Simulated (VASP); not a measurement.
A convergence study with VASP on GaP (space group no. 216 when undisturbed): a few settings are varied, all else stays as given below, so the limit is that of these other settings. One atom is moved off its site, so that forces are finite.

```yaml
crystal:
  lattice:
    - [0.00000, 2.73318, 2.73318]
    - [2.73318, 0.00000, 2.73318]
    - [2.73318, 2.73318, 0.00000]
  atoms:
    - { symbol: Ga, position: [0.00528, 0.00528, 0.00528] }
    - { symbol: P, position: [0.25000, 0.25000, 0.25000] }
```

These are PBE GGA, VASP's PBE PAW potentials (set 64) (plane waves; VASP) values and carry that method's errors. The last row used: 300 eV cut-off, 8×8×8 Γ-centred mesh, Fermi-Dirac smearing of 0.020 eV, potentials Ga_d P.

```csv
setting,pressure (GPa),irreducible k-points
NBANDS = 9,?,65
NBANDS = 10,1.65,65
NBANDS = 11,1.63,65
NBANDS = 12,1.63,65
NBANDS = 13,1.63,65
NBANDS = 15,1.63,65
NBANDS = 19,1.62,65
NBANDS = 25,1.65,65
NBANDS = 41,?,65
```

Problem. What belongs in the gaps, to within a scatter of a few hundredths of a GPa?

Solution. 
- NBANDS = 41, pressure (GPa): 1.64
- NBANDS = 9, pressure (GPa): 1.67

VASP warned of too few bands at NBANDS = 9, but nine bands hold all valence electrons of this semiconductor. Further bands are empty and don't change the converged ground state, so the small, uneven differences in pressure are numerical scatter, not a trend with the number of bands.

Left out are rungs that failed or repeat a setting and relaxations that didn't move; long series are thinned to 24 rows.

The structure is a typed GaP crystal (space group no. 216). The cell was not relaxed at this level, it is distorted from the ideal structure.
